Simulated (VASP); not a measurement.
Output of a VASP run:

File OSZICAR:
```
       N       E                     dE             d eps       ncg     rms          rms(c)
DAV:   1     0.189641514277E+03    0.18964E+03   -0.90180E+03  1032   0.898E+02
DAV:   2     0.554735445724E+01   -0.18409E+03   -0.17991E+03  1288   0.283E+02
DAV:   3    -0.832490711937E+01   -0.13872E+02   -0.13818E+02  1236   0.837E+01
DAV:   4    -0.866956516575E+01   -0.34466E+00   -0.34449E+00  1422   0.179E+01
DAV:   5    -0.867222625933E+01   -0.26611E-02   -0.26609E-02  1226   0.136E+00    0.380E+00
DAV:   6    -0.851980407853E+01    0.15242E+00   -0.38434E-01  1288   0.432E+00    0.253E+00
DAV:   7    -0.851748582113E+01    0.23183E-02   -0.17340E-01  1244   0.220E+00    0.105E+00
DAV:   8    -0.851888537626E+01   -0.13996E-02   -0.23183E-02  1056   0.142E+00    0.247E-01
DAV:   9    -0.851902520670E+01   -0.13983E-03   -0.22305E-03  1068   0.406E-01    0.108E-01
DAV:  10    -0.851916167298E+01   -0.13647E-03   -0.31257E-04  1066   0.142E-01    0.302E-02
DAV:  11    -0.851917242471E+01   -0.10752E-04   -0.28933E-05  1218   0.341E-02    0.120E-02
DAV:  12    -0.851917558960E+01   -0.31649E-05   -0.10535E-05  1056   0.204E-02    0.276E-03
DAV:  13    -0.851917569968E+01   -0.11008E-06   -0.44784E-07   618   0.469E-03
   1 F= -.85191757E+01 E0= -.85191757E+01  d E =-.282838E-59
```

### OUTCAR
```
------------------------ aborting loop because EDIFF is reached ----------------------------------------
  FORCE on cell =-STRESS in cart. coord.  units (eV):
  Direction    XX          YY          ZZ          XY          YZ          ZX
  --------------------------------------------------------------------------------------
  Total        1.8816948      1.8816956      1.7911210      0.0000002     -0.0000000      0.0000000
  in kB       24.1566408     24.1566516     22.9938812      0.0000031     -0.0000000      0.0000000
  external PRESSURE =      23.7690579 kB  Pullay stress =       0.0000000 kB
  volume of cell :      124.80
      direct lattice vectors                 reciprocal lattice vectors
     4.507779000  0.000000000  0.000000000     0.221838737  0.128078598  0.000000000
    -2.253889000  3.903852000  0.000000000     0.000000000  0.256157252  0.000000000
     0.000000000  0.000000000  7.091976000     0.000000000  0.000000000  0.141004425
  FREE ENERGIE OF THE ION-ELECTRON SYSTEM (eV)
  ---------------------------------------------------
  free  energy   TOTEN  =        -8.5191756997 eV

  energy  without entropy=       -8.5191756997  energy(sigma->0) =       -8.51917570
```
(Selected blocks of OUTCAR.)

**POSCAR**
```
PbI2
1
    4.5077790000     0.0000000000     0.0000000000
   -2.2538890000     3.9038520000     0.0000000000
    0.0000000000     0.0000000000     7.0919760000
Pb I
1 2
Direct
  0.0000000000   0.0000000000   0.0000000000
  0.6666670000   0.3333330000   0.7409500000
  0.3333330000   0.6666670000   0.2590500000
```

Question: Write an INCAR and KPOINTS that could have produced this output.

Answer: One answer among several that fit: the input of the run itself, PBE GGA, plane waves, VASP's PBE PAW potentials (set 64).

### INCAR
```
SYSTEM = PbI2
PREC = Accurate
ENCUT = 300
EDIFF = 1E-6
NELM = 100
ALGO = Normal
LREAL = .FALSE.
LASPH = .TRUE.
ISMEAR = 0
SIGMA = 0.01
GGA = PE
LMAXMIX = 4
LWAVE = .FALSE.
LCHARG = .FALSE.
ISIF = 2
```

File KPOINTS:
```
Automatic mesh
0
Gamma
7 7 4
0 0 0
```

POTCAR, in this order: Pb_d I (PBE.64 set). Program: vasp_std.

At this cut-off the stress carries a Pulay error, which pulls relaxed volumes low.

The structure comes from a computed database's PbI2 entry; how it stands against other phases isn't given here. The cell was not relaxed at this level, and its volume differs by -5.9 % from the start's.
